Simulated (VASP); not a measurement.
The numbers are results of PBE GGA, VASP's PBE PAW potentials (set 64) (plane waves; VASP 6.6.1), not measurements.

VASP ran on this input.

**POSCAR**
```
Al(110) slab
1.0
  2.8537174425   0.0000000000   0.0000000000
  0.0000000000   4.0357665639   0.0000000000
  0.0000000000   0.0000000000  26.3621553330
Al
8
Direct
  0.0000000000   0.0000000000   0.3105620000
  0.5000000000   0.5000000000   0.3646870000
  0.0000000000   0.0000000000   0.4188120000
  0.5000000000   0.5000000000   0.4729370000
  0.0000000000   0.0000000000   0.5270630000
  0.5000000000   0.5000000000   0.5811880000
  0.0000000000   0.0000000000   0.6353130000
  0.5000000000   0.5000000000   0.6894380000
```

KPOINTS:
```
Automatic mesh
0
Gamma
10 7 1
0 0 0
```

INCAR:
```
! general
SYSTEM = Al(110) slab
PREC   = Normal
ENCUT  = 400
LREAL  = .FALSE.
LASPH  = .TRUE.

! electronic loop
EDIFF  = 1E-5
NELM   = 100
NELMIN = 4
ALGO   = Normal

! smearing
ISMEAR = 1
SIGMA  = 0.1

! functional
GGA    = PE

! ions
IBRION = 2
NSW    = 50
ISIF   = 2
EDIFFG = -0.03

! output
LWAVE  = .TRUE.
LCHARG = .FALSE.

! other
LDIPOL = .TRUE.
IDIPOL = 3
DIPOL  = 0.5 0.5 0.5
```

POTCAR, in this order: Al (PBE.64 set). Program: vasp_std.

Output

**OUTCAR**
```
 ion  position               nearest neighbor table
   1  0.000  0.000  0.311-   3 2.85   2 2.85   2 2.85   2 2.85   2 2.85
   2  0.500  0.500  0.365-   4 2.85   3 2.85   3 2.85   3 2.85   3 2.85   1 2.85   1 2.85   1 2.85
                             1 2.85
   3  0.000  0.000  0.419-   1 2.85   2 2.85   4 2.85   2 2.85   4 2.85   2 2.85   4 2.85   2 2.85
                             4 2.85   5 2.85
   4  0.500  0.500  0.473-   2 2.85   3 2.85   3 2.85   3 2.85   3 2.85   5 2.85   5 2.85   5 2.85
                             5 2.85   6 2.85
   5  0.000  0.000  0.527-   7 2.85   6 2.85   6 2.85   6 2.85   6 2.85   4 2.85   4 2.85   4 2.85
                             4 2.85   3 2.85
   6  0.500  0.500  0.581-   8 2.85   7 2.85   5 2.85   5 2.85   7 2.85   5 2.85   7 2.85   5 2.85
                             7 2.85   4 2.85
   7  0.000  0.000  0.635-   5 2.85   6 2.85   6 2.85   6 2.85   6 2.85   8 2.85   8 2.85   8 2.85
                             8 2.85
   8  0.500  0.500  0.689-   6 2.85   7 2.85   7 2.85   7 2.85   7 2.85
  LATTYP: Found a simple orthorhombic cell.
 ALAT       =     2.8537174425
 B/A-ratio  =     1.4142137914
 C/A-ratio  =     9.2378295554
 Subroutine PRICEL returns:
 Original cell was already a primitive cell.
 Subroutine GETGRP returns: Found  8 space group operations
The static configuration has the point symmetry C_2v.
 The point group associated with its full space group is D_2h.
The dynamic configuration has the point symmetry C_2v.
 Subroutine INISYM returns: Found  8 space group operations
 Subroutine IBZKPT returns following result:
 Found     24 irreducible k-points:

 Following reciprocal coordinates:
            Coordinates               Weight
  0.000000  0.000000  0.000000      1.000000
  0.100000  0.000000  0.000000      2.000000
  0.200000  0.000000  0.000000      2.000000
  0.300000  0.000000  0.000000      2.000000
  0.400000  0.000000  0.000000      2.000000
  0.500000  0.000000  0.000000      1.000000
  0.000000  0.142857  0.000000      2.000000
  0.100000  0.142857  0.000000      4.000000
  0.200000  0.142857  0.000000      4.000000
  0.300000  0.142857  0.000000      4.000000
  0.400000  0.142857  0.000000      4.000000
  0.500000  0.142857  0.000000      2.000000
  0.000000  0.285714  0.000000      2.000000
  0.100000  0.285714  0.000000      4.000000
  0.200000  0.285714  0.000000      4.000000
  0.300000  0.285714  0.000000      4.000000
  0.400000  0.285714  0.000000      4.000000
  0.500000  0.285714  0.000000      2.000000
  0.000000  0.428571  0.000000      2.000000
  0.100000  0.428571  0.000000      4.000000
  0.200000  0.428571  0.000000      4.000000
  0.300000  0.428571  0.000000      4.000000
  0.400000  0.428571  0.000000      4.000000
  0.500000  0.428571  0.000000      2.000000
   k-points           NKPTS =     24   k-points in BZ     NKDIM =     24   number of bands    NBANDS=     17
   number of dos      NEDOS =    301   number of ions     NIONS =      8
   total plane-waves  NPLWV =  39200
   dimension x,y,z NGX =    14 NGY =   20 NGZ =  140
   dimension x,y,z NGXF=    28 NGYF=   40 NGZF=  280
   ions per type =               8
   PREC   = normal    normal or accurate (medium, high low for compatibility)
   ISTART =      0    job   : 0-new  1-cont  2-samecut
   ICHARG =      2    charge: 1-file 2-atom 10-const
   ISPIN  =      1    spin polarized calculation?
   LNONCOLLINEAR =      F non collinear calculations
   LSORBIT =      F    spin-orbit coupling
   INIWAV =      1    electr: 0-lowe 1-rand  2-diag
   ENCUT  =  400.0 eV  29.40 Ry    5.42 a.u.   4.65  6.58 42.99*2*pi/ulx,y,z
   NELM   =    100;   NELMIN=  4; NELMDL= -5     # of ELM steps
   EDIFF  = 0.1E-04   stopping-criterion for ELM
   LREAL  =      F    real-space projection
   NLSPLINE    = F    spline interpolate recip. space projectors
   LMAXMIX     =    2 max onsite mixed and CHGCAR
   VOSKOWN=      0    Vosko Wilk Nusair interpolation
...
```

### OSZICAR
```
...
DAV:   5    -0.297106036970E+02   -0.35137E-02   -0.35030E-02  1372   0.916E-01    0.413E+00
DAV:   6    -0.290439004687E+02    0.66670E+00   -0.13417E+01   895   0.117E+01    0.275E+00
DAV:   7    -0.285834578034E+02    0.46044E+00   -0.40732E+00   980   0.850E+00    0.164E+00
DAV:   8    -0.284967895287E+02    0.86668E-01   -0.41879E-01   948   0.275E+00    0.382E-01
DAV:   9    -0.284952151600E+02    0.15744E-02   -0.25541E-02  1163   0.795E-01    0.254E-01
DAV:  10    -0.284930542170E+02    0.21609E-02   -0.57759E-03  1123   0.359E-01    0.122E-01
DAV:  11    -0.284925877442E+02    0.46647E-03   -0.20165E-03  1058   0.183E-01    0.675E-02
DAV:  12    -0.284923021086E+02    0.28564E-03   -0.12467E-03   983   0.140E-01    0.304E-02
DAV:  13    -0.284925572454E+02   -0.25514E-03   -0.26385E-04   965   0.720E-02    0.145E-02
DAV:  14    -0.284928246302E+02   -0.26738E-03   -0.11955E-04   832   0.431E-02    0.112E-02
DAV:  15    -0.284929846355E+02   -0.16001E-03   -0.19107E-05   753   0.235E-02    0.589E-03
DAV:  16    -0.284930909189E+02   -0.10628E-03   -0.28213E-05   766   0.195E-02    0.335E-03
DAV:  17    -0.284931135259E+02   -0.22607E-04   -0.91343E-06   705   0.119E-02    0.184E-03
DAV:  18    -0.284931529214E+02   -0.39396E-04   -0.28350E-06   628   0.656E-03    0.127E-03
DAV:  19    -0.284931928314E+02   -0.39910E-04   -0.41766E-06   599   0.668E-03    0.624E-04
DAV:  20    -0.284932079203E+02   -0.15089E-04   -0.13257E-06   621   0.412E-03    0.401E-04
DAV:  21    -0.284932117509E+02   -0.38306E-05   -0.23634E-07   514   0.256E-03
   1 F= -.28493212E+02 E0= -.28492398E+02  d E =-.284932E+02
       N       E                     dE             d eps       ncg     rms          rms(c)
DAV:   1    -0.285022335475E+02   -0.90256E-02   -0.58611E-02   921   0.143E+00    0.107E-01
DAV:   2    -0.285023553364E+02   -0.12179E-03   -0.98669E-03  1027   0.481E-01    0.639E-02
DAV:   3    -0.285020288382E+02    0.32650E-03   -0.27786E-03   993   0.234E-01    0.227E-02
DAV:   4    -0.285020346809E+02   -0.58427E-05   -0.20950E-04  1091   0.885E-02    0.366E-02
DAV:   5    -0.285020363176E+02   -0.16367E-05   -0.15334E-05   693   0.263E-02
   2 F= -.28502036E+02 E0= -.28501291E+02  d E =-.882457E-02
       N       E                     dE             d eps       ncg     rms          rms(c)
DAV:   1    -0.285211080978E+02   -0.19073E-01   -0.52434E-01   919   0.430E+00    0.300E-01
DAV:   2    -0.285222674445E+02   -0.11593E-02   -0.84962E-02  1019   0.143E+00    0.198E-01
DAV:   3    -0.285194051639E+02    0.28623E-02   -0.23450E-02   985   0.685E-01    0.771E-02
DAV:   4    -0.285194797202E+02   -0.74556E-04   -0.19097E-03  1151   0.268E-01    0.124E-01
DAV:   5    -0.285194928519E+02   -0.13132E-04   -0.14345E-04  1235   0.721E-02    0.127E-01
DAV:   6    -0.285194934267E+02   -0.57487E-06   -0.41226E-06   551   0.128E-02
   3 F= -.28519493E+02 E0= -.28518520E+02  d E =-.262817E-01
       N       E                     dE             d eps       ncg     rms          rms(c)
DAV:   1    -0.285136968545E+02    0.57960E-02   -0.20390E+00   919   0.854E+00    0.611E-01
DAV:   2    -0.285166545557E+02   -0.29577E-02   -0.23380E-01  1045   0.255E+00    0.328E-01
DAV:   3    -0.285114737477E+02    0.51808E-02   -0.54621E-02  1015   0.110E+00    0.149E-01
DAV:   4    -0.285115378938E+02   -0.64146E-04   -0.55919E-03  1121   0.455E-01    0.224E-01
DAV:   5    -0.285116075170E+02   -0.69623E-04   -0.57747E-04  1359   0.142E-01    0.201E-01
DAV:   6    -0.285115902217E+02    0.17295E-04   -0.80134E-05  1002   0.409E-02    0.132E-01
DAV:   7    -0.285115670385E+02    0.23183E-04   -0.32809E-04  1005   0.810E-02    0.115E-01
DAV:   8    -0.285115684620E+02   -0.14235E-05   -0.15279E-05   630   0.239E-02
   4 F= -.28511568E+02 E0= -.28509497E+02  d E =-.183567E-01
       N       E                     dE             d eps       ncg     rms          rms(c)
DAV:   1    -0.285245986511E+02   -0.13032E-01   -0.83923E-01   911   0.549E+00    0.374E-01
DAV:   2    -0.285266538837E+02   -0.20552E-02   -0.11189E-01  1059   0.170E+00    0.247E-01
DAV:   3    -0.285232953629E+02    0.33585E-02   -0.28370E-02   995   0.768E-01    0.107E-01
DAV:   4    -0.285233967207E+02   -0.10136E-03   -0.24815E-03  1143   0.304E-01    0.162E-01
DAV:   5    -0.285234262981E+02   -0.29577E-04   -0.21240E-04  1336   0.850E-02    0.145E-01
DAV:   6    -0.285234058477E+02    0.20450E-04   -0.64155E-05   849   0.354E-02    0.737E-02
DAV:   7    -0.285233871015E+02    0.18746E-04   -0.15758E-04  1007   0.554E-02    0.936E-02
DAV:   8    -0.285233870489E+02    0.52577E-07   -0.60284E-06   510   0.163E-02
   5 F= -.28523387E+02 E0= -.28522014E+02  d E =-.301753E-01
       N       E                     dE             d eps       ncg     rms          rms(c)
DAV:   1    -0.285281753892E+02   -0.47883E-02   -0.78444E-02   826   0.166E+00    0.830E-02
DAV:   2    -0.285282151090E+02   -0.39720E-04   -0.60062E-03   974   0.413E-01    0.723E-02
DAV:   3    -0.285280897437E+02    0.12537E-03   -0.12875E-03  1165   0.182E-01    0.393E-02
DAV:   4    -0.285280904133E+02   -0.66964E-06   -0.15384E-04  1133   0.719E-02    0.375E-02
DAV:   5    -0.285280918533E+02   -0.14400E-05   -0.17939E-05   692   0.244E-02
   6 F= -.28528092E+02 E0= -.28526772E+02  d E =-.470480E-02
       N       E                     dE             d eps       ncg     rms          rms(c)
DAV:   1    -0.285346428743E+02   -0.65525E-02   -0.56213E-01   826   0.442E+00    0.231E-01
DAV:   2    -0.285348013087E+02   -0.15843E-03   -0.39255E-02   974   0.107E+00    0.119E-01
DAV:   3    -0.285342552883E+02    0.54602E-03   -0.86421E-03  1174   0.466E-01    0.712E-02
DAV:   4    -0.285342129996E+02    0.42289E-04   -0.10682E-03  1185   0.188E-01    0.684E-02
DAV:   5    -0.285342169676E+02   -0.39680E-05   -0.10935E-04  1254   0.586E-02    0.469E-02
DAV:   6    -0.285342057354E+02    0.11232E-04   -0.12347E-04   848   0.446E-02    0.110E-02
DAV:   7    -0.285342037647E+02    0.19706E-05   -0.18942E-05   629   0.232E-02
   7 F= -.28534204E+02 E0= -.28533086E+02  d E =-.108167E-01
       N       E                     dE             d eps       ncg     rms          rms(c)
DAV:   1    -0.285395845795E+02   -0.53788E-02   -0.11743E-01   829   0.210E+00    0.129E-01
DAV:   2    -0.285397362459E+02   -0.15167E-03   -0.95399E-03   918   0.536E-01    0.547E-02
DAV:   3    -0.285396256917E+02    0.11055E-03   -0.20456E-03  1187   0.235E-01    0.294E-02
DAV:   4    -0.285396321317E+02   -0.64400E-05   -0.27910E-04  1140   0.101E-01    0.370E-02
DAV:   5    -0.285396345003E+02   -0.23686E-05   -0.17322E-05   648   0.272E-02
   8 F= -.28539635E+02 E0= -.28539209E+02  d E =-.543074E-02
       N       E                     dE             d eps       ncg     rms          rms(c)
DAV:   1    -0.285473929643E+02   -0.77608E-02   -0.10382E+00   821   0.628E+00    0.389E-01
DAV:   2    -0.285496316145E+02   -0.22387E-02   -0.56539E-02   976   0.143E+00    0.149E-01
DAV:   3    -0.285496215922E+02    0.10022E-04   -0.64323E-03  1194   0.469E-01    0.819E-02
DAV:   4    -0.285496701300E+02   -0.48538E-04   -0.10407E-03  1209   0.189E-01    0.969E-02
DAV:   5    -0.285496530939E+02    0.17036E-04   -0.20852E-04  1078   0.732E-02    0.146E-02
DAV:   6    -0.285496511436E+02    0.19502E-05   -0.20818E-05   813   0.295E-02
   9 F= -.28549651E+02 E0= -.28550370E+02  d E =-.154474E-01
       N       E                     dE             d eps       ncg     rms          rms(c)
DAV:   1    -0.285498263736E+02   -0.17328E-03   -0.10984E-01   821   0.204E+00    0.120E-01
DAV:   2    -0.285501076896E+02   -0.28132E-03   -0.53676E-03   998   0.455E-01    0.491E-02
DAV:   3    -0.285501174259E+02   -0.97363E-05   -0.52583E-04  1236   0.135E-01    0.291E-02
DAV:   4    -0.285501196013E+02   -0.21755E-05   -0.80244E-05  1154   0.515E-02
  10 F= -.28550120E+02 E0= -.28550786E+02  d E =-.159158E-01
```

File OUTCAR:
```
------------------------ aborting loop because EDIFF is reached ----------------------------------------
  FORCE on cell =-STRESS in cart. coord.  units (eV):
  Direction    XX          YY          ZZ          XY          YZ          ZX
  --------------------------------------------------------------------------------------
  Total       -5.1716008     -1.4865824     -0.0712435      0.0000000      0.0000000      0.0000000
  in kB      -27.2908874     -7.8447961     -0.3759567      0.0000000      0.0000000      0.0000000
  external PRESSURE =     -11.8372134 kB  Pullay stress =       0.0000000 kB
  volume of cell :      303.61
      direct lattice vectors                 reciprocal lattice vectors
     2.853717442  0.000000000  0.000000000     0.350420117  0.000000000  0.000000000
     0.000000000  4.035766564  0.000000000     0.000000000  0.247784401  0.000000000
     0.000000000  0.000000000 26.362155333     0.000000000  0.000000000  0.037933165
 POSITION                                       TOTAL-FORCE (eV/Angst)
 -----------------------------------------------------------------------------------
      0.00000      0.00000      8.11105         0.000000      0.000000      0.012813
      1.42686      2.01788      9.43578         0.000000      0.000000     -0.001038
      0.00000      0.00000     10.95605         0.000000      0.000000     -0.015327
      1.42686      2.01788     12.37296         0.000000      0.000000      0.026215
      0.00000      0.00000     13.98920         0.000000      0.000000     -0.026215
      1.42686      2.01788     15.40611         0.000000      0.000000      0.015327
      0.00000      0.00000     16.92638         0.000000      0.000000      0.001038
      1.42686      2.01788     18.25110         0.000000      0.000000     -0.012813
 -----------------------------------------------------------------------------------
    total drift:                                0.000000      0.000000     -0.000000
  FREE ENERGIE OF THE ION-ELECTRON SYSTEM (eV)
  ---------------------------------------------------
  free  energy   TOTEN  =       -28.5501196013 eV

  energy  without entropy=      -28.5521194281  energy(sigma->0) =      -28.55078621

 reached required accuracy - stopping structural energy minimisation
```
(Selected blocks of OUTCAR.)

### CONTCAR
```
Al(110) slab
   1.00000000000000
     2.8537174424999998    0.0000000000000000    0.0000000000000000
     0.0000000000000000    4.0357665639000002    0.0000000000000000
     0.0000000000000000    0.0000000000000000   26.3621553330000005
  Al
     8
Direct
     0.0000000000000000    0.0000000000000000    0.3076778713490494
     0.5000000000000000    0.5000000000000000    0.3579288822701524
     0.0000000000000000    0.0000000000000000    0.4155976629334473
     0.5000000000000000    0.5000000000000000    0.4693454222957359
     0.0000000000000000    0.0000000000000000    0.5306545777042641
     0.5000000000000000    0.5000000000000000    0.5844023370665526
     0.0000000000000000    0.0000000000000000    0.6420711177298476
     0.5000000000000000    0.5000000000000000    0.6923221286509507
```

OUTCAR:
```
 val. band max:        1.1430817899   @ k =   0.5000   0.2857   0.0000

 cond. band min:       1.2507973988   @ k =   0.3000   0.1429   0.0000


 Fermi energy:         1.1584202789

 k-point     1 :       0.0000    0.0000    0.0000
  band No.  band energies     occupation
      1      -9.4642      2.00000
      2      -8.8868      2.00000
      3      -7.6772      2.00000
      4      -6.1835      2.00000
      5      -4.2127      2.00000
      6      -2.2601      2.00000
      7      -1.2466      2.00000
      8      -0.7363      2.00000
      9      -0.2836      2.00000
     10       0.1098      2.00000
     11       0.3977      2.00000
     12       0.7237      2.00000
     13       1.6087     -0.00000
     14       1.7780     -0.00000
     15       2.1479     -0.00000
     16       3.4100      0.00000
     17       3.8340      0.00000

 k-point     2 :       0.1000    0.0000    0.0000
  band No.  band energies     occupation
      1      -9.2827      2.00000
      2      -8.7060      2.00000
      3      -7.4975      2.00000
      4      -6.0052      2.00000
      5      -4.0368      2.00000
      6      -2.0878      2.00000
      7      -1.0800      2.00000
      8      -0.5699      2.00000
      9      -0.1211      2.00000
     10       0.2814      2.00000
     11       0.5643      2.00000
     12       0.8943      2.00121
     13       1.7669     -0.00000
     14       1.9444     -0.00000
     15       2.2968     -0.00000
     16       3.5624      0.00000
     17       4.0019      0.00000

 k-point     3 :       0.2000    0.0000    0.0000
  band No.  band energies     occupation
      1      -8.7396      2.00000
      2      -8.1651      2.00000
      3      -6.9600      2.00000
      4      -5.4722      2.00000
      5      -3.5118      2.00000
      6      -1.5775      2.00000
      7      -0.5798      2.00000
      8      -0.0703      2.00000
      9       0.3178      2.00000
     10       0.7244      2.00000
     11       1.0645      2.03532
...
```

The cell is a thin slab with vacuum, built from Al (fcc): (110) face.
